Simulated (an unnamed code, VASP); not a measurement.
## PbF2 in two plane-wave programs

One calculation is typed for both programs; each brings its own data sets. How far apart do they land? The structure shown is the end of the unnamed-code relaxation below.

Method: plane waves, with VASP 6.6.1 beside it; PBEsol, in the unnamed code.

### 1. Starting point

The cell holds 9 atoms: 3 Pb and 6 F. Its edges and angles: a = 3.921 Å, b = 9.401 Å, c = 28.678 Å, α = 90.0°, β = 90.0°, γ = 78.0°. It derives from PbF2. Vacuum lies along c. The height across the vacuum is the one that the program set for its solve, not the one typed.

### 2. The unnamed code: relaxation, PBEsol

The unnamed code runs on its default PAW (the set named soft_2) files.

This run makes the geometry at which the two programs are then compared.

File input.yaml:

```yaml
crystal:
  lattice:
    - [3.9217949026, 0.0, 0.0]
    - [1.9608974513, 10.1891220423, 0.0]
    - [0.0, 0.0, 27.6]
  atoms:
    - { symbol: Pb, position: [0.0014489391, -0.0028978782, 0.3734018595] }
    - { symbol: Pb, position: [0.3318843539, 0.3362312922, 0.3512355133] }
    - { symbol: Pb, position: [0.6666666544, 0.6666666912, 0.3623187469] }
    - { symbol: F, position: [0.8742588638, 0.2514822725, 0.3938784473] }
    - { symbol: F, position: [0.2293578191, 0.5412843617, 0.3938870241] }
    - { symbol: F, position: [0.5630502426, 0.8738995148, 0.4065064864] }
    - { symbol: F, position: [0.4590744596, 0.0818510808, 0.3307588828] }
    - { symbol: F, position: [0.7702832747, 0.4594334506, 0.3181311949] }
    - { symbol: F, position: [0.1039753272, 0.7920493456, 0.3307505504] }
  periodic: [true, true, false]
kpoints:
  mp_grid: { grid: [6, 6, 1] }
hamiltonian:
  xc: pbesol
scf:
  occupations: { method: fixed }
output:
  forces: true
  stress: true
  eigenvalues: true
  write_density: true
  write_potential: true
  elf: true
  volumetric_format: npy
relax:
  adjacent_minimum: "off"
  f_tol: 0.002
  max_steps: 120
  cell: { stress_2d_tol: 0.005 }
```

On the command line:

```
$ dft run input.yaml --threads 8 --pin off --max-ram 14336MiB --backend cpu --events-out ev --progress --plain --runs-dir out
```

Numbers of over 12 decimals in the logs are rounded to 6 here.

The program printed:

```text
Warning: crystal.periodic: the lattice vector that does not repeat stood 0.000° off the slab's normal, 27.600 Å along it as the deck builds it. The run solves the slab on a vector along the normal, 28.678 Å long, with every atom where it was (on the deck's vector they left 25.16 Å outside them, and the widest stretch free of ions among them is 0.57 Å). A fractional position that the run reports is one of the run's ce [...]
Warning: the atoms were moved onto the symmetric positions of the space group found under crystal.symmetry.tolerance 1.0e-5 (fractional; no operation is sought that the atoms, as they stand in a round, miss by more than twice it, and no atom is moved by as much as it), and the run uses the moved positions. Before a round's move an operation carried an atom to 6.65e-6 Å from where it should land, the largest such dist [...]
[...]
SCF iter   7: F=—  HF=-40070.469460 eV  |F-HF|=—  |Δ(HF+E_count)|=   2.45e-8  Δρ=1.68e-8  dr2=1.88e-12  ethr=2.84e-14 (applied; sched 1.00e-12)  ⟨swp⟩=2.9  Hψ=1171  notcnv=0  defer=91
SCF iter   8: F=-40070.469460 eV  HF=-40070.469460 eV  |F-HF|=5.46e-10  |Δ(HF+E_count)|=   5.29e-9  Δρ=7.07e-9  dr2=2.79e-13  ethr=1.00e-12  ⟨swp⟩=27.5  Hψ=5065  notcnv=0
SCF 30 converged in 8 iterations: F = -40070.469460 eV  dr2 = 2.79e-13
relax step  30: F+E_penalty+E_count = -40070.46946048 eV  Δ(F+E_penalty+E_count) = +2.168e-4 eV  max|allowed force component| = 3.148e-4 eV/Å  Δτ_max = 0.0000 Å  P = -0.001 N/m  Ω = 1033.945 Å³  fix = [c, alpha, beta]  reactions: c -0.000 N/m; alpha -0.000 N/m/rad  stress off target by 2.46e-3 N/m on what of the cell is left free  SCF on the basis re-selected at this cell (its energy is not comparable with the rows above)  (8 SCF iters)
basis re-selected at this cell: Δ(F+E_penalty+E_count) = +2.168e-4 eV, ΔP = -0.001 N/m vs the last step (what re-selecting the basis moved, of the pressure what is left beyond the Pulay correction that the steps carried, after the strain that the cell walked since its last selection, with what the two solves' SCF thresholds leave and, on support functions, any second-order correction that the steps lacked; it is no m [...]
WARN: The output density's exchange-correlation potential varies sharply where the density is thin. Do not read a vacuum level from v_tot or v_xc, or from such a field of the output density. On a cell that repeats whose density bears no net charge and no dipole along the vacuum's axis use v_es (v_loc + v_h of the components); under efield.dipole_correction with no amplitude use v_es + v_field, which holds any externa [...]
SCF converged after 8 iterations
Free energy (F): -40070.469460 eV
Harris-Foulkes:  -40070.469460 eV  (|F-HF|=5.46e-10)
Internal energy: -40070.469460 eV  (E = F + TS)
E sigma→0 (E₀):  -40070.469460 eV
Fermi energy:    -6.676760 eV
--- Per-component energies (eV) ---
  E_band       = -1359.705064
  E_kinetic    = 2092.974648
  E_local      = -113473.694046  (includes V_loc(G=0)·N_el)
  E_nonlocal   = 1500.328915
  E_hartree    = 55454.611308
  E_xc         = -1129.365329
  E_vxc        = -1006.210286  (∫ρ·V_xc dr)
  E_paw        = -31918.033216  (= ΣΔE_a)
  E_vpaw       = -1382.339105  (= ΣTr[D̂ρ^β])
  E_aug_tail   = 0.012165  (compensation charges beyond the density's cutoff)
  E_ewald      = 47402.255091
  E_core_change = 0.441006  (= ΣΔE_core)
  E_smearing   = -0.000000  (= −TS)
  E_closure    = 0.000000  (closes the sum)
  Σ components = -40070.469460   (vs F -40070.469460, Δ=0.00e0)
--- Forces (eV/Å), atoms counted from 1 ---
  atom   1  Pb     0.00000000    -0.00031485    -0.00001204
  atom   2  Pb    -0.00000000     0.00031485     0.00001204
  atom   3  Pb     0.00000000     0.00000000     0.00000000
  atom   4  F      0.00000000    -0.00012823    -0.00003389
  atom   5  F     -0.00000000     0.00002871    -0.00015900
  atom   6  F     -0.00000000     0.00015151     0.00012838
  atom   7  F     -0.00000000     0.00012823     0.00003389
  atom   8  F      0.00000000    -0.00015151    -0.00012838
  atom   9  F      0.00000000    -0.00002871     0.00015900
  max |Σ_I F_I| component: 3.39e-21 eV/Å
--- 2D stress c σ (N/m, compression-positive) ---
       -0.000071       0.000000       0.000000
        0.000000      -0.002464       0.000000
        0.000000       0.000000      -0.000000
  P = ½ c Tr σ = -0.0013 N/m
--- Band table (eV; the first three rows and the last of 13) ---
  k-point 0: bands = ["-27.9629", "-27.8021", "-27.6336", "-27.3073", "-27.0507", "-26.9924", "-21.3759", "-21.3572", "-21.2811", "-21.2616", "-21.2564", "-21.2173", "-21.2163", "-21.2127", "-21.1946", "-21.1915", "-21.1499", "-21.1363", "-21.1309", "-21.0457", "-21.0217", "-13.0960", "-13.0659", "-12.1416", "-10.0017", "-9.9844", "-9.9820", "-9.9568", "-9.3546", "-9.1388", "-9.0447", "-8.9929", "-8.9334", "-8.7701", "-8.6095", "-8.5591", "-8.4974", "-8.4894", "-8.2034", "-7.9556", "-7.1866", "-6.8331", "-2.7123", "-1.9746 (-1.9746°)", "-1.6085 (-1.6085°)", "-1.3599 (-1.3599°)", "-1.1977 (-1.1976°)", "-0.0499 (-0.0779°)", "0.1115 (-0.0011°?)", "0.6070", "0.6987"]
  k-point 1: bands = ["-27.9589", "-27.8112", "-27.6271", "-27.3095", "-27.0475", "-26.9947", "-21.3758", "-21.3573", "-21.2811", "-21.2624", "-21.2560", "-21.2176", "-21.2163", "-21.2121", "-21.1935", "-21.1921", "-21.1454", "-21.1439", "-21.1244", "-21.0581", "-21.0132", "-13.2076", "-12.9170", "-12.1873", "-10.1043", "-10.0461", "-9.8655", "-9.8481", "-9.3794", "-9.1590", "-9.1462", "-9.0067", "-8.8652", "-8.7439", "-8.5922", "-8.5619", "-8.4869", "-8.4774", "-8.2008", "-7.9340", "-7.2829", "-6.7863", "-2.7302", "-2.0003", "-1.5786 (-1.5786°)", "-1.3626 (-1.3625°)", "-1.1194 (-1.1193°)", "-0.0389 (-0.0578°)", "0.1551 (0.0474°?)", "0.5037", "0.8150"]
  k-point 2: bands = ["-27.9498", "-27.8295", "-27.6154", "-27.3140", "-27.0400", "-27.0003", "-21.3757", "-21.3573", "-21.2808", "-21.2637", "-21.2552", "-21.2182", "-21.2176", "-21.2099", "-21.1934", "-21.1911", "-21.1522", "-21.1337", "-21.1186", "-21.0781", "-21.0036", "-13.2863", "-12.7354", "-12.3071", "-10.1739", "-10.0932", "-9.7410", "-9.6808", "-9.4606", "-9.3094", "-9.1841", "-9.0307", "-8.7990", "-8.7018", "-8.5678", "-8.5645", "-8.4821", "-8.4319", "-8.1968", "-7.8533", "-7.4804", "-6.7239", "-2.7660", "-2.0295", "-1.5713 (-1.5712°)", "-1.3329 (-1.3329°)", "-0.9330 (-0.9330°)", "-0.0601 (-0.0633°)", "0.2875 (0.1924°?)", "0.4378", "0.7798"]
  k-point 12: bands = ["-27.8448", "-27.8216", "-27.4631", "-27.4620", "-27.0680", "-27.0194", "-21.3417", "-21.3395", "-21.2976", "-21.2437", "-21.2092", "-21.1897", "-21.1872", "-21.1751", "-21.1634", "-21.1480", "-21.1040", "-21.0947", "-21.0408", "-20.9937", "-20.9743", "-13.2466", "-13.2215", "-13.1635", "-10.4299", "-10.2944", "-10.0861", "-9.9362", "-9.7870", "-9.6635", "-9.1599", "-8.9639", "-8.8747", "-8.7527", "-8.6315", "-8.3673", "-8.3450", "-8.2000", "-8.1808", "-6.9314", "-6.9197", "-6.7236", "-1.8651", "-1.8028", "-1.3229", "-0.9951", "-0.7420", "-0.2024", "0.4943 (0.4944°)", "0.6883", "1.0737"]
  ° read free of the cell's end (the report's vacuum.weakly_bound_levels)
  °? not known for the slab's own: over its row's bound_up_to_ev there, or no deeper under its free states than its continued_xc_part_ev in size
--- Relaxed structure (25 steps of the walk, 23 accepted, 5 SCFs on fresh bases) ---
  F+E_penalty+E_count = -40070.46946048 eV   max|allowed force component| = 3.148e-4 eV/Å   (the final SCF, on the basis selected at the relaxed cell)
  cell:  # Å, volume = 1033.9446 Å³
    - [3.921466, 0.0, 0]
    - [1.960733, 9.193802, 0]
    - [0, 0, 28.6783160908]
  atoms:
    - { symbol: Pb, position: [-0.00498465, 0.00996931, 0.385394] }
    - { symbol: Pb, position: [0.338318, 0.323364, 0.311997] }
    - { symbol: Pb, position: [0.666667, 0.666667, 0.348695] }
    - { symbol: F, position: [0.866208, 0.267584, 0.357209] }
    - { symbol: F, position: [0.244911, 0.510179, 0.365429] }
    - { symbol: F, position: [0.573617, 0.852767, 0.408523] }
    - { symbol: F, position: [0.467125, 0.065750, 0.340182] }
    - { symbol: F, position: [0.759717, 0.480566, 0.288868] }
    - { symbol: F, position: [0.088423, 0.823155, 0.331961] }
```

The job ended after 3.5 min (8 threads of Intel Xeon Platinum 8488C (Sapphire Rapids), shared host; peak memory 3 GiB).

### 3. VASP: single point, PBEsol

The same cell, functional and mesh now go to VASP, with its own data sets.

Lines of VASP's logs that name or quote its potential files are left out.

File INCAR:

```
SYSTEM = PbF2
PREC = Accurate
ENCUT = 520
EDIFF = 1E-06
NELM = 120
ISMEAR = 0
SIGMA = 0.01
LREAL = .FALSE.
ALGO = Normal
GGA = PS
NBANDS = 52
LORBIT = 11
LWAVE = .FALSE.
LCHARG = .FALSE.
ISIF = 2
LDIPOL = .TRUE.
IDIPOL = 3
DIPOL = 0.5 0.5 0.349
LVHAR = .TRUE.
LASPH = .TRUE.
GGA_COMPAT = .FALSE.
EFERMI = MIDGAP
NELMDL = -8
KPAR = 2
```

File POSCAR:

```
PbF2
1.0
    3.9214659243      0.0000000000      0.0000000000
    1.9607329621      9.1938024015      0.0000000000
    0.0000000000      0.0000000000     28.6783160908
Pb F
3 6
Direct
    0.9950153467      0.0099693066      0.3853935821
    0.3383179866      0.3233640267      0.3119972502
    0.6666666667      0.6666666667      0.3486954162
    0.8662081353      0.2675837293      0.3572093245
    0.2449106556      0.5101786888      0.3654294943
    0.5736165094      0.8527669811      0.4085228893
    0.4671251980      0.0657496040      0.3401815078
    0.7597168239      0.4805663522      0.2888679430
    0.0884226778      0.8231546445      0.3319613380
```

File KPOINTS:

```
Automatic mesh
0
Gamma
6 6 1
0 0 0
```

PAW data sets: Pb_d and F (PBE family, release 64).

On the command line:

```
$ mpirun -np 2 vasp_std
```

The program printed:

```text
[banner, memory and clock lines left out]
running    2 mpi-ranks, on    1 nodes
 distrk:  each k-point on    1 cores,    2 groups
 distr:  one band on    1 cores,    1 groups

 POSCAR found type information on POSCAR PbF
 POSCAR found :  2 types and       9 ions
|                                                                             |
|               ----> ADVICE to this user running VASP <----                  |
|                                                                             |
|     You enforced a specific xc type in the INCAR file but a different       |
|     [... a line on the potential file left out ...]
|     I HOPE YOU KNOW WHAT YOU ARE DOING!                                     |
|                                                                             |

 LDA part: xc-table for (Slater+PW92), standard interpolation
 POSCAR, INCAR and KPOINTS ok, starting setup
 FFT: planning ... GRIDC
 FFT: planning ... GRID_SOFT
 FFT: planning ... GRID
 WAVECAR not read
 entering main loop
       N       E                     dE             d eps       ncg     rms          rms(c)
DAV:   1     0.927187711822E+03    0.92719E+03   -0.33051E+04  1712   0.121E+03
DAV:   2     0.144283660143E+03   -0.78290E+03   -0.75780E+03  1856   0.337E+02
DAV:   3    -0.415443216206E+02   -0.18583E+03   -0.18436E+03  1756   0.184E+02
DAV:   4    -0.489536674934E+02   -0.74093E+01   -0.73681E+01  1652   0.474E+01
DAV:   5    -0.492113744544E+02   -0.25771E+00   -0.25756E+00  1784   0.872E+00
DAV:   6    -0.492166724679E+02   -0.52980E-02   -0.52931E-02  1700   0.138E+00
DAV:   7    -0.492168636647E+02   -0.19120E-03   -0.19119E-03  1864   0.260E-01
DAV:   8    -0.492168719003E+02   -0.82356E-05   -0.82344E-05  1668   0.438E-02    0.129E+01
DAV:   9    -0.437247741232E+02    0.54921E+01   -0.21753E+01  1856   0.285E+01    0.478E+00
DAV:  10    -0.436784184386E+02    0.46356E-01   -0.18004E+00  1452   0.539E+00    0.309E+00
DAV:  11    -0.435599266318E+02    0.11849E+00   -0.45619E-01  1600   0.475E+00    0.772E-01
DAV:  12    -0.435477946718E+02    0.12132E-01   -0.65309E-02  2016   0.171E+00    0.248E-01
DAV:  13    -0.435514102841E+02   -0.36156E-02   -0.12094E-02  1620   0.610E-01    0.143E-01
DAV:  14    -0.435512720570E+02    0.13823E-03   -0.11822E-03  1956   0.222E-01    0.979E-02
[...]
DAV:  22    -0.435553695534E+02   -0.91398E-04   -0.38372E-06  1320   0.100E-02    0.234E-03
DAV:  23    -0.435554660206E+02   -0.96467E-04   -0.60024E-06  1304   0.969E-03    0.220E-03
DAV:  24    -0.435554980834E+02   -0.32063E-04   -0.12765E-06  1176   0.780E-03    0.786E-04
DAV:  25    -0.435555137228E+02   -0.15639E-04   -0.36652E-07   996   0.324E-03    0.655E-04
DAV:  26    -0.435555338638E+02   -0.20141E-04   -0.72774E-07  1076   0.288E-03    0.284E-04
DAV:  27    -0.435555382769E+02   -0.44131E-05   -0.12977E-07  1100   0.198E-03    0.324E-04
DAV:  28    -0.435555404771E+02   -0.22002E-05   -0.44506E-08  1004   0.134E-03    0.184E-04
DAV:  29    -0.435555408984E+02   -0.42135E-06   -0.17738E-08  1068   0.979E-04
   1 F= -.43555541E+02 E0= -.43555541E+02  d E =0.000000E+00
```

(Part 1 of 2 ends here.)

[Lines on the potential files, build, host, timing and source positions are cut from VASP's logs without a mark.]

[Logs are printed without paths, hosts, clocks, repeated set-up lines and the standing remarks that a program may print on its own settings, such as how far it seeks lower states.]

[Hosts, paths, dates, database ids (printed as entryN), source tags and the programs' standing remarks are cut or masked in the printed files.]

[VASP runs that did not converge can be left out without a line of their own.]
